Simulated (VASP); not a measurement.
# KF: convergence, excitations by TDDFT

KF, molecule in box, 2 atoms in the cell. HF, TDDFT by the Casida equation; PAW potentials F, K_sv (PBE set). VASP 6.6.1.

Wanted: first excitation within 0.05 eV.

Kernel: hybrid exchange.

POSCAR of the starting run:
```
KF
1.0
   10.9000000000      0.0000000000      0.0000000000
    0.0000000000     10.9000000000      0.0000000000
    0.0000000000      0.0000000000     10.9000000000
F K
1 1
Direct
    0.5854449523      0.4695137615      0.5429678899
    0.4145550477      0.5304862385      0.4570321101
```

The series start from Conduction bands in the pairs: 36; Valence bands in the pairs: 8; Vacuum around the molecule (Å): 9; Plane-wave cutoff (eV): 400. Each series keeps the choices made before it, and each single choice may use up half of a tolerance. Times cover all steps of a run.

## Conduction bands in the pairs

| Conduction bands in the pairs | First excitation (eV) | Time (s) |
|---|---|---|
| 4 | 7.934 | 46 |
| 12 | 7.580 | 46 |
| 24 | 7.484 | 46 |
| 36 | 7.455 | 46 |
| 60 | 7.434 | 71 |
| 100 (reference) | 7.383 | 91 |

## Valence bands in the pairs

| Valence bands in the pairs | First excitation (eV) | Time (s) |
|---|---|---|
| 1 | 7.384 | 89 |
| 3 | 7.383 | 89 |
| 6 | 7.383 | 89 |
| 8 (reference) | 7.383 | 91 |

## Vacuum around the molecule (Å)

| Vacuum around the molecule (Å) | First excitation (eV) | Time (s) |
|---|---|---|
| 6 | 6.864 | 37 |
| 9 | 7.384 | 89 |
| 12 (reference) | 7.681 | 364 |

## Plane-wave cutoff (eV)

| Plane-wave cutoff (eV) | First excitation (eV) | Time (s) |
|---|---|---|
| 280 | 7.747 | 134 |
| 340 | 7.672 | 189 |
| 400 | 7.681 | 364 |
| 480 (reference) | 7.664 | 320 |

## Question

The rows run from the loosest to the tightest. For each series: choose the loosest value from which every tighter one stays within half of the tolerance.

## Answer

- Conduction bands in the pairs: 100, the tightest run, since the next looser one is off by more than half of the tolerance (convergence isn't shown beyond it)
- Valence bands in the pairs: 1
- Vacuum around the molecule (Å): 12, the tightest run, since the next looser one is off by more than half of the tolerance (convergence isn't shown beyond it)
- Plane-wave cutoff (eV): 340

## All choices together

| Input | First excitation (eV) | Time (s) |
|---|---|---|
| one pair of orbitals (naive) | 8.211 | 46 |
| chosen settings | 7.672 | 189 |
| reference settings throughout | 7.664 | 323 |

The chosen settings stay within the tolerance of the reference run, but the reference itself isn't shown to be converged in: Conduction bands in the pairs, Vacuum around the molecule (Å).

## The input

INCAR.step1:
```
SYSTEM = KF
EDIFF = 1E-5
ENCUT = 340
ISMEAR = 0
LASPH = .TRUE.
LCHARG = .FALSE.
LWAVE = .TRUE.
NBANDS = 112
PREC = Accurate
SIGMA = 0.02
```

INCAR.step2:
```
SYSTEM = KF
AEXX = 1.0
AGGAC = 0.0
ALDAC = 0.0
ALGO = Normal
CSHIFT = 0.1
EDIFF = 1E-7
ENCUT = 340
GGA = PE
HFRCUT = -1
ISMEAR = 0
ISTART = 1
LASPH = .TRUE.
LCHARG = .FALSE.
LHFCALC = .TRUE.
LOPTICS = .TRUE.
LWAVE = .TRUE.
NBANDS = 112
NEDOS = 2000
PREC = Accurate
PRECFOCK = Fast
SIGMA = 0.02
```

INCAR.step3:
```
SYSTEM = KF
AEXX = 1.0
AGGAC = 0.0
ALDAC = 0.0
ALGO = TDHF
ANTIRES = 0
CSHIFT = 0.15
EDIFF = 1E-7
ENCUT = 340
ENCUTGW = 150
GGA = PE
HFRCUT = -1
IBSE = 2
ISMEAR = 0
ISTART = 1
LADDER = .TRUE.
LASPH = .TRUE.
LCHARG = .FALSE.
LFXC = .FALSE.
LHARTREE = .TRUE.
LHFCALC = .TRUE.
LWAVE = .FALSE.
NBANDS = 112
NBANDSO = 1
NBANDSV = 100
NBSEEIG = 6
NOMEGA = 1000
OMEGAMAX = 25
PREC = Accurate
PRECFOCK = Fast
SIGMA = 0.02
```

KPOINTS:
```
k-points
0
Gamma
  1 1 1
```

POSCAR:
```
KF
1.0
   13.9000000000      0.0000000000      0.0000000000
    0.0000000000     13.9000000000      0.0000000000
    0.0000000000      0.0000000000     13.9000000000
F K
1 1
Direct
    0.5670035957      0.4760935252      0.5336942446
    0.4329964043      0.5239064748      0.4663057554
```

Commands (each step's output is kept before the next begins):
```
cat potpaw_PBE.64/F/POTCAR potpaw_PBE.64/K_sv/POTCAR > POTCAR
cp INCAR.step1 INCAR
mpirun -np 4 vasp_gam > vasp.out
cp INCAR.step2 INCAR
mpirun -np 4 vasp_gam > vasp.out
cp INCAR.step3 INCAR
mpirun -np 4 vasp_gam > vasp.out
```

The chosen input took VASP 6.6.1 189 s on 4 cores (Intel Xeon 6975P-C (Granite Rapids)), a shared host.
